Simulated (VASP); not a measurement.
The cell holds one Ba (bcc) (211) slab, with vacuum along c, ions free to move until forces fall under 0.03 eV/Å, no reconstruction beyond this cell, dipole correction on.

```
Ba
1.0
    4.35366     0.00000     0.00000
    0.00000     7.10949     0.00000
    0.00000     0.00000    29.38777
Ba
7
Direct
  0.45886   0.50000   0.29339
  0.88663   0.00000   0.36038
  0.15485   0.50000   0.43025
  0.50000   0.00000   0.50000
  0.84515   0.50000   0.56975
  0.11337   0.00000   0.63962
  0.54114   0.50000   0.70661
```

Method: PBE GGA, VASP's PBE PAW potentials (set 64) (plane waves; VASP). Settings: 400 eV cut-off, 7×4×1 Γ-centred mesh, first-order Methfessel-Paxton smearing of 0.10 eV, potentials Ba_sv.

Slab and bulk use different k-meshes, so the surface energy is good to a few per cent at best. Unless said otherwise, spin-orbit coupling is left out, though it shifts the bands of the heavy elements here.

**Question.** Predict its surface energy, work function, band gap (on the k-mesh).

**Answer.** 
```
Property                                                    Result
------------------------  ----------------------------------------
surface energy                                           0.37 J/m²
work function                                              2.34 eV
band gap (on the k-mesh)  none (metal, semimetal or under 0.01 eV)
```

The cell is a thin slab with vacuum, built from Ba (bcc): (211) face.
